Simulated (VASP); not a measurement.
# Ni5C2 in VASP: a series of runs

Aim: see how the results for Ni5C2 move with the level of theory and the settings. Levels: LDA, PBE, PBE+D3(BJ), PBE+D4, PBE+TS. Tasks: single point.

Everything below comes from runs of VASP 6.6.1. Logs are shortened: lines on timing, memory, paths and dates and some standing lists are left out, and cuts for length are marked.

## (1) Starting point

The cell holds a slab with vacuum, 7 atoms: a = 2.492 Å, b = 2.492 Å, c = 23.186 Å, α = 90.00°, β = 90.00°, γ = 120.00°.

The cell was built by a generator and needn't be a form met in nature.

## (2) Single point, LDA, collinear spin, ferromagnetic start

The input, INCAR:

```
  ALGO = Normal
  EDIFF = 1E-7
  ENCUT = 520
  GGA = CA
  ISIF = 2
  ISMEAR = -1
  ISPIN = 2
  LASPH = True
  LCHARG = True
  LELF = True
  LMAXMIX = 4
  LORBIT = 11
  LREAL = False
  LVACPOTAV = True
  LVHAR = True
  LWAVE = False
  MAGMOM = 1 1 1 1 1 0 0
  NBANDS = 42
  NELM = 100
  PREC = Accurate
  SIGMA = 0.05
```

The input, KPOINTS:

```
k-points
0
Gamma
  12 12 1
```

The input, POSCAR:

```
Ni5C2
1.0
    2.4920000000      0.0000000000      0.0000000000
   -1.2460000000      2.1581353062      0.0000000000
    0.0000000000      0.0000000000     23.1860000000
Ni C
5 2
Direct
    0.0000000000      0.0000000000      0.2803415854
    0.3333333333      0.6666666667      0.3680669369
    0.6666666667      0.3333333333      0.4557922884
    0.0000000000      0.0000000000      0.5435176400
    0.3333333333      0.6666666667      0.6312429915
    0.3333333333      0.6666666667      0.7196584146
    0.6666666667      0.3333333333      0.7196584146
```

Potentials or basis: VASP PAW LDA potentials, release 64 (Ni, C).

Started as:

```bash
$ cat potpaw_LDA.64/Ni/POTCAR potpaw_LDA.64/C/POTCAR > POTCAR
$ mpirun -np 1 vasp_std > vasp.out
```

OUTCAR:

```text
EDIFF = 1E-7
   ENCUT = 520
   GGA = CA
   ISIF = 2
   ISMEAR = -1
   ISPIN = 2
   LASPH = True
   LORBIT = 11
   LREAL = False
   NELM = 100
   PREC = Accurate

 ion  position               nearest neighbor table
   1  0.000  0.000  0.280-   2 2.49   2 2.49   2 2.49
   2  0.333  0.667  0.368-   3 2.49   1 2.49   3 2.49   1 2.49   1 2.49   3 2.49
   3  0.667  0.333  0.456-   2 2.49   2 2.49   2 2.49   4 2.49   4 2.49   4 2.49
   4  0.000  0.000  0.544-   5 2.49   5 2.49   5 2.49   3 2.49   3 2.49   3 2.49
   5  0.333  0.667  0.631-   6 2.05   4 2.49   4 2.49   4 2.49   7 2.50   7 2.50   7 2.50
   6  0.333  0.667  0.720-   7 1.44   7 1.44   7 1.44   5 2.05
   7  0.667  0.333  0.720-   6 1.44   6 1.44   6 1.44   5 2.50   5 2.50   5 2.50

  LATTYP: Found a hexagonal cell.
 ALAT       =     2.4920000000
 C/A-ratio  =     9.3041733547

  Lattice vectors:

 A1 = (   2.4920000000,   0.0000000000,   0.0000000000)
 A2 = (  -1.2460000000,   2.1581353062,   0.0000000000)
 A3 = (   0.0000000000,   0.0000000000,  23.1860000000)

Analysis of symmetry for initial positions (statically):
=====================================================================
 Subroutine PRICEL returns:
 Original cell was already a primitive cell.

 Routine SETGRP: Setting up the symmetry group for a
 hexagonal supercell.

 Subroutine GETGRP returns: Found  6 space group operations
 (whereof  6 operations were pure point group operations)
 out of a pool of 24 trial point group operations.

The static configuration has the point symmetry C_3v.

Analysis of symmetry for dynamics (positions and initial velocities):
=====================================================================
 Subroutine PRICEL returns:
 Original cell was already a primitive cell.

 Routine SETGRP: Setting up the symmetry group for a
 hexagonal supercell.

 Subroutine GETGRP returns: Found  6 space group operations
 (whereof  6 operations were pure point group operations)
 out of a pool of 24 trial point group operations.

The dynamic configuration has the point symmetry C_3v.

Analysis of structural, dynamic, and magnetic symmetry:
=====================================================================
 Subroutine PRICEL returns:
 Original cell was already a primitive cell.

 Routine SETGRP: Setting up the symmetry group for a
 hexagonal supercell.

 Subroutine GETGRP returns: Found  6 space group operations
 (whereof  6 operations were pure point group operations)
 out of a pool of 24 trial point group operations.

The overall configuration has the point symmetry C_3v.

 Subroutine INISYM returns: Found  6 space group operations
 (whereof  6 operations are pure point group operations),
 and found     1 'primitive' translations

----------------------------------------------------------------------------------------

                                     Primitive cell

  volume of cell :     124.6960

  direct lattice vectors                    reciprocal lattice vectors
     2.492000000  0.000000000  0.000000000     0.401284109  0.231681488  0.000000000
    -1.246000000  2.158135306  0.000000000     0.000000000  0.463362977  0.000000000
     0.000000000  0.000000000 23.186000000     0.000000000  0.000000000  0.043129475

  length of vectors
     2.492000000  2.492000000 23.186000000     0.463362977  0.463362977  0.043129475

  position of ions in fractional coordinates (direct lattice)
     0.000000000  0.000000000  0.280341585
     0.333333333  0.666666667  0.368066937
     0.666666667  0.333333333  0.455792288
     0.000000000  0.000000000  0.543517640
     0.333333333  0.666666667  0.631242992
     0.333333333  0.666666667  0.719658415
     0.666666667  0.333333333  0.719658415

  ion indices of the primitive-cell ions
   primitive index   ion index
                 1           1
                 2           2
                 3           3
                 4           4
[... 35 lines left out ...]
  0.250000  0.000000  0.000000      6.000000
  0.333333  0.000000  0.000000      6.000000
  0.416667  0.000000  0.000000      6.000000
[... 11 lines left out ...]
  0.333333  0.250000  0.000000     12.000000
  0.333333  0.333333  0.000000      2.000000
   k-points           NKPTS =     19   k-points in BZ     NKDIM =     19   number of bands    NBANDS=     42
   number of dos      NEDOS =    301   number of ions     NIONS =      7
   total plane-waves  NPLWV =  72000
   dimension x,y,z NGX =    20 NGY =   20 NGZ =  180
   dimension x,y,z NGXF=    40 NGYF=   40 NGZF=  360
   ions per type =               5   2
   NGX,Y,Z   is equivalent  to a cutoff of  13.34, 13.34, 12.91 a.u.
   NGXF,Y,Z  is equivalent  to a cutoff of  26.68, 26.68, 25.81 a.u.
 SYSTEM =  unknown system
   PREC   = accura    normal or accurate (medium, high low for compatibility)
   ISTART =      0    job   : 0-new  1-cont  2-samecut
   ICHARG =      2    charge: 1-file 2-atom 10-const
   ISPIN  =      2    spin polarized calculation?
[... 20 lines left out ...]
   ISMEAR =    -1;   SIGMA  =   0.05  broadening in eV -4-tet -1-fermi 0-gaus
   EFERMI_NEDOS =   21; number of points for ismear=-14 and -15
   IALGO  =     38    algorithm
   IMIX   =      4    mixing-type and parameters
     AMIX     =   0.40;   BMIX     =  1.00
     AMIX_MAG =   1.60;   BMIX_MAG =  1.00
  volume/ion in A,a.u.               =      17.81       120.21
  Fermi-wavevector in a.u.,A,eV,Ry     =   1.268430  2.396986 21.890627  1.608916
  Thomas-Fermi vector in A             =   2.401526
   LORBIT       =     11    0 simple, 1 ext, 2 COOP (PROOUT), +10 PAW based schemes
   GGA     = CA    functional components
   LHFCALC =     F    Hartree Fock is set to
   AEXX    =    0.0000 exact exchange contribution
   IVDW    =     0    specifies the selected vdW correction
   LEPSILON=     F    determine dielectric tensor
   LRPA    =     F    only Hartree local field effects (RPA)
 spin polarized calculation
  energy-cutoff  :      520.00
  volume of cell :      124.70
 maximum number of plane-waves:      3399
 NGX is ok and might be reduce to    20
   NGX =  9   NGY =  9   NGZ = 87

 number of electron      58.0000006 magnetization       2.7028751

 Free energy of the ion-electron system (eV)
  ---------------------------------------------------
  ext. energy  EPLUGINS =         0.00000000
  ---------------------------------------------------
  free energy    TOTEN  =       -51.47354399 eV

  energy without entropy =      -51.38555428  energy(sigma->0) =      -51.42954914

 E-fermi :   2.7415     XC(G=0):  -7.9202

 val. band max:        2.7287069781   @ k =   0.0833   0.0833   0.0000
 cond. band min:       2.7416427634   @ k =   0.4167   0.1667   0.0000
 fundamental gap:      0.0129357853
 Fermi energy:         2.7415445743

 spin component 1

 k-point     1 :       0.0000    0.0000    0.0000
  band No.  band energies     occupation
      1     -17.5904      1.00000
      2      -7.0375      1.00000
      3      -5.7827      1.00000
      4      -4.7302      1.00000
      5      -3.3721      1.00000
      6      -2.3150      1.00000
[... 825 lines left out ...]
     40      11.1119      0.00000
     41      12.0647      0.00000
 Fermi energy:         2.7415445743

 spin component 2

 k-point     1 :       0.0000    0.0000    0.0000
  band No.  band energies     occupation
      1     -17.5744      1.00000
      2      -7.0117      1.00000
      3      -5.7483      1.00000
      4      -4.6922      1.00000
      5      -3.3046      1.00000
      6      -2.1249      1.00000
[... 825 lines left out ...]
     40      11.2800      0.00000
     41      12.1882      0.00000
 [bands above 41 left out]

------------------------ aborting loop because EDIFF is reached ----------------------------------------

  FORCE on cell =-STRESS in cart. coord.  units (eV):
  Direction    XX          YY          ZZ          XY          YZ          ZX
  --------------------------------------------------------------------------------------
  -------------------------------------------------------------------------------------
  Total       -6.8315268     -6.8315268     -5.8654877      0.0000000      0.0000000      0.0000000
  in kB      -87.7760068    -87.7760068    -75.3636924      0.0000000      0.0000000      0.0000000
  external PRESSURE =     -83.6385687 kB  Pullay stress =       0.0000000 kB

 VOLUME and BASIS-vectors are now :
 -----------------------------------------------------------------------------
  energy-cutoff  :      520.00
  volume of cell :      124.70
      direct lattice vectors                 reciprocal lattice vectors
     2.492000000  0.000000000  0.000000000     0.401284109  0.231681488  0.000000000
    -1.246000000  2.158135306  0.000000000     0.000000000  0.463362977  0.000000000
     0.000000000  0.000000000 23.186000000     0.000000000  0.000000000  0.043129475

 POSITION                                       TOTAL-FORCE (eV/Angst)
 -----------------------------------------------------------------------------------
      0.00000      0.00000      6.50000         0.000000      0.000000      0.742523
     -0.00000      1.43876      8.53400        -0.000000     -0.000000     -0.118158
      1.24600      0.71938     10.56800        -0.000000      0.000000      0.021771
      0.00000      0.00000     12.60200         0.000000      0.000000     -0.041408
     -0.00000      1.43876     14.63600         0.000000      0.000000     -0.352507
     -0.00000      1.43876     16.68600         0.000000      0.000000     -0.042959
      1.24600      0.71938     16.68600         0.000000      0.000000     -0.209262
 -----------------------------------------------------------------------------------
    total drift:                                0.000000     -0.000001     -0.000913

  FREE ENERGIE OF THE ION-ELECTRON SYSTEM (eV)
  ---------------------------------------------------
  free  energy   TOTEN  =       -51.4735439949 eV

  energy  without entropy=      -51.3855542765  energy(sigma->0) =      -51.42954914

 total charge

# of ion       s       p       d       tot
------------------------------------------
    1        0.486   0.374   8.318   9.179
    2        0.491   0.488   8.323   9.302
    3        0.496   0.491   8.324   9.310
    4        0.494   0.495   8.321   9.310
    5        0.466   0.491   8.422   9.379
    6        0.840   1.800   0.000   2.640
    7        0.845   1.756   0.000   2.601
--------------------------------------------------
tot          4.119   5.894  41.708  51.721

 magnetization (x)

# of ion       s       p       d       tot
------------------------------------------
    1       -0.006  -0.018   0.610   0.586
    2       -0.007  -0.019   0.639   0.614
    3       -0.005  -0.018   0.587   0.564
    4       -0.005  -0.015   0.533   0.513
    5       -0.005  -0.014   0.454   0.435
    6       -0.001  -0.010   0.000  -0.011
    7        0.002   0.025   0.000   0.026
--------------------------------------------------
tot         -0.027  -0.068   2.823   2.728
```

Run time: 8 min. Hardware: 1 thread of Intel Xeon Platinum 8488C (Sapphire Rapids), shared host; peak memory 0.3 GiB.

What came out:

```
Free energy                                           : -51.4735 eV
Largest force                                         : 0.743 eV/Å
Band gap on the k mesh                                : none (metal or under the smearing width)
Net moment                                            : 2.70 μB per cell
Site moments                                          : Ni +0.59, +0.61, +0.56, +0.51, +0.43; C -0.01, +0.03 μB
Valence electrons inside the program's atomic spheres : Ni 9.18, 9.30, 9.31, 9.38; C 2.64, 2.60
```

Forces on the atoms (eV/Å):
```
Ni   0.000  0.000  0.743
Ni   0.000  0.000 -0.118
Ni   0.000  0.000  0.022
Ni   0.000  0.000 -0.041
Ni   0.000  0.000 -0.353
C    0.000  0.000 -0.043
C    0.000  0.000 -0.209
```

## (3) Single point, PBE, collinear spin, ferromagnetic start

INCAR, as its differences from that of step 2:

```diff
@@ -3,3 +3,3 @@
   ENCUT = 520
-  GGA = CA
+  GGA = PE
   ISIF = 2
```

KPOINTS is that of step 2.

POSCAR is that of step 2.

Potentials or basis: VASP PAW PBE potentials, release 64 (Ni, C).

Started as:

```bash
$ cat potpaw_PBE.64/Ni/POTCAR potpaw_PBE.64/C/POTCAR > POTCAR
$ mpirun -np 1 vasp_std > vasp.out
```

Run time: 9.9 min. Hardware: 1 thread of Intel Xeon Platinum 8488C (Sapphire Rapids), shared host; peak memory 0.37 GiB.

It converged, with:

| Item | Value |
| --- | --- |
| Free energy | -44.4853 eV |
| Largest force | 0.371 eV/Å |
| Band gap on the k mesh | none (metal or under the smearing width) |
| Net moment | 3.13 μB per cell |
| Site moments | Ni +0.69, +0.70, +0.66, +0.62, +0.51; C -0.02, +0.04 μB |
| Valence electrons inside the program's atomic spheres | Ni 9.17, 9.29, 9.30, 9.36; C 2.65, 2.61 |

Forces on the atoms (eV/Å):
```
Ni   0.000  0.000  0.180
Ni   0.000  0.000 -0.122
Ni   0.000  0.000  0.008
Ni   0.000  0.000 -0.027
Ni   0.000  0.000 -0.371
C    0.000  0.000  0.319
C    0.000  0.000  0.014
```

Levels at points of the mesh, in eV from the Fermi level:
Spin up:
```tsv
k point	band 29	band 30	band 31	band 32	band 33	band 34
(0.00, 0.00, 0.00)	-1.08	-0.80	-0.80	-0.65	-0.65	-0.12
(0.50, 0.00, 0.00)	-0.41	-0.11	0.96	1.86	2.38	2.57
```
Spin down:
| k point | band 24 | band 25 | band 26 | band 27 | band 28 | band 29 |
| --- | --- | --- | --- | --- | --- | --- |
| (0.00, 0.00, 0.00) | -0.75 | -0.75 | -0.66 | -0.66 | -0.45 | -0.45 |
| (0.50, 0.00, 0.00) | 0.05 | 0.16 | 0.19 | 0.23 | 0.32 | 0.37 |

## (4) Single point, PBE+D3(BJ), collinear spin, ferromagnetic start

INCAR, as its differences from that of step 3:

```diff
@@ -7,2 +7,3 @@
   ISPIN = 2
+  IVDW = 12
   LASPH = True
```

KPOINTS is that of step 3.

POSCAR is that of step 3.

Started as:

```bash
$ cat potpaw_PBE.64/Ni/POTCAR potpaw_PBE.64/C/POTCAR > POTCAR
$ mpirun -np 1 vasp_std > vasp.out
```

Run time: 9.2 min. Hardware: 1 thread of Intel Xeon Platinum 8488C (Sapphire Rapids), shared host; peak memory 0.35 GiB.

It converged, with:

```
Free energy                                           : -46.7177 eV
Largest force                                         : 0.458 eV/Å
Band gap on the k mesh                                : none (metal or under the smearing width)
Net moment                                            : 3.13 μB per cell
Site moments                                          : Ni +0.69, +0.70, +0.66, +0.62, +0.51; C -0.02, +0.04 μB
Valence electrons inside the program's atomic spheres : Ni 9.17, 9.29, 9.30, 9.36; C 2.65, 2.61
Dispersion energy per atom                            : -0.319 eV
```

Forces on the atoms (eV/Å):
```
Ni   0.000  0.000  0.258
Ni   0.000  0.000 -0.001
Ni   0.000  0.000  0.017
Ni   0.000  0.000 -0.052
Ni   0.000  0.000 -0.458
C    0.000  0.000  0.260
C    0.000  0.000 -0.024
```

Levels at points of the mesh, in eV from the Fermi level:
Spin up:
```csv
k point,band 28,band 29,band 30,band 31,band 32,band 33,band 34,band 35
"(0.00, 0.00, 0.00)",-1.08,-1.08,-0.80,-0.80,-0.65,-0.65,-0.12,2.46
"(0.50, 0.00, 0.00)",-0.46,-0.41,-0.11,0.96,1.86,2.38,2.57,3.37
```
Spin down:
```tsv
k point	band 22	band 23	band 24	band 25	band 26	band 27	band 28	band 29	band 30	band 31
(0.00, 0.00, 0.00)	-1.33	-1.33	-0.75	-0.75	-0.66	-0.66	-0.45	-0.45	-0.13	-0.13
(0.50, 0.00, 0.00)	-0.31	0.00	0.05	0.16	0.19	0.23	0.32	0.37	0.44	1.24
```

## (5) Single point, PBE+D4, collinear spin, ferromagnetic start

INCAR, as its differences from that of step 4:

```diff
@@ -7,3 +7,3 @@
   ISPIN = 2
-  IVDW = 12
+  IVDW = 13
   LASPH = True
```

KPOINTS is that of step 4.

POSCAR is that of step 4.

Started as:

```bash
$ cat potpaw_PBE.64/Ni/POTCAR potpaw_PBE.64/C/POTCAR > POTCAR
$ mpirun -np 1 vasp_std > vasp.out
```

Wall time 9.6 min (1 thread of Intel Xeon Platinum 8488C (Sapphire Rapids), shared host); peak memory 0.36 GiB.

Results (log left out):

```yaml
Free_energy: -46.8072 eV
Largest_force: 0.685 eV/Å
Band_gap_on_the_k_mesh: none (metal or under the smearing width)
Net_moment: 3.13 μB per cell
Site_moments: Ni +0.69, +0.70, +0.66, +0.62, +0.51; C -0.02, +0.04 μB
Valence_electrons_inside_the_program's_atomic_spheres: Ni 9.17, 9.29, 9.30, 9.36; C 2.65, 2.61
Dispersion_energy_per_atom: -0.332 eV
```

Forces in eV/Å, atoms in the order of the input:
```
Ni   0.000  0.000  0.256
Ni   0.000  0.000 -0.003
Ni   0.000  0.000  0.006
Ni   0.000  0.000 -0.040
Ni   0.000  0.000 -0.685
C    0.000  0.000  0.261
C    0.000  0.000  0.206
```

Levels at points of the mesh, in eV from the Fermi level:
Spin up:
```csv
k point,band 29,band 30,band 31,band 32,band 33,band 34
"(0.00, 0.00, 0.00)",-1.08,-0.80,-0.80,-0.65,-0.65,-0.12
"(0.50, 0.00, 0.00)",-0.41,-0.11,0.96,1.86,2.38,2.57
```
Spin down:
```tsv
k point	band 22	band 23	band 24	band 25	band 26	band 27	band 28	band 29	band 30	band 31
(0.00, 0.00, 0.00)	-1.33	-1.33	-0.75	-0.75	-0.66	-0.66	-0.45	-0.45	-0.13	-0.13
(0.50, 0.00, 0.00)	-0.31	0.00	0.05	0.16	0.19	0.23	0.32	0.37	0.44	1.24
```

## (6) Single point, PBE+TS, collinear spin, ferromagnetic start

INCAR, as its differences from that of step 5:

```diff
@@ -7,3 +7,3 @@
   ISPIN = 2
-  IVDW = 13
+  IVDW = 2
   LASPH = True
```

KPOINTS is that of step 5.

POSCAR is that of step 5.

Potentials or basis: VASP PAW PBE potentials, release 64 (Ni, C).

Started as:

```bash
$ cat potpaw_PBE.64/Ni/POTCAR potpaw_PBE.64/C/POTCAR > POTCAR
$ mpirun -np 1 vasp_std > vasp.out
```

It took 9 min on 1 thread of Intel Xeon Platinum 8488C (Sapphire Rapids), shared host; peak memory 0.36 GiB.

It converged, with:

- Free energy: -48.3933 eV
- Largest force: 0.680 eV/Å
- Band gap on the k mesh: none (metal or under the smearing width)
- Net moment: 3.13 μB per cell
- Site moments: Ni +0.69, +0.70, +0.66, +0.62, +0.51; C -0.02, +0.04 μB
- Valence electrons inside the program's atomic spheres: Ni 9.17, 9.29, 9.30, 9.36; C 2.65, 2.61
- Hirshfeld charges: Ni -0.01, +0.00, -0.00, +0.05; C -0.04, -0.01 e
- Dispersion energy per atom: -0.558 eV

Forces on the atoms (eV/Å):
```
Ni   0.000  0.000  0.454
Ni   0.000  0.000  0.118
Ni   0.000  0.000  0.028
Ni   0.000  0.000 -0.126
Ni   0.000  0.000 -0.680
C    0.000  0.000  0.276
C    0.000  0.000 -0.069
```

Levels at points of the mesh, in eV from the Fermi level:
Spin up:
| k point | band 28 | band 29 | band 30 | band 31 | band 32 | band 33 | band 34 | band 35 |
| --- | --- | --- | --- | --- | --- | --- | --- | --- |
| (0.00, 0.00, 0.00) | -1.08 | -1.08 | -0.80 | -0.80 | -0.65 | -0.65 | -0.12 | 2.46 |
| (0.50, 0.00, 0.00) | -0.46 | -0.41 | -0.11 | 0.96 | 1.86 | 2.38 | 2.57 | 3.37 |
Spin down:
```
           k point  band 22  band 23  band 24  band 25  band 26  band 27  band 28  band 29  band 30  band 31
(0.00, 0.00, 0.00)    -1.33    -1.33    -0.75    -0.75    -0.66    -0.66    -0.45    -0.45    -0.13    -0.13
(0.50, 0.00, 0.00)    -0.31     0.00     0.05     0.16     0.19     0.23     0.32     0.37     0.44     1.24
```

Caveat: atom-pairwise D2, TS and ULG terms overbind metals.

## (7) The runs side by side

| level | potentials or basis | gap on the mesh (eV) | moment (μB) | largest force (eV/Å) |
| --- | --- | --- | --- | --- |
| LDA | VASP PAW LDA potentials, release 64 (Ni, C) | none | 2.70 | 0.74 |
| PBE | VASP PAW PBE potentials, release 64 (Ni, C) | none | 3.13 | 0.37 |
| PBE+D3(BJ) | VASP PAW PBE potentials, release 64 (Ni, C) | none | 3.13 | 0.46 |
| PBE+D4 | VASP PAW PBE potentials, release 64 (Ni, C) | none | 3.13 | 0.69 |
| PBE+TS | VASP PAW PBE potentials, release 64 (Ni, C) | none | 3.13 | 0.68 |

Alike in all rows: task single point; spin collinear, ferromagnetic start; cell as given; k mesh 12 × 12 × 1; cutoff (eV) 520; smearing fermi-dirac 0.05 eV.

Caveats: atom-pairwise D2, TS and ULG terms overbind metals (some runs).

Total energies depend on the potentials used, so only differences within one code and one set of settings carry meaning.
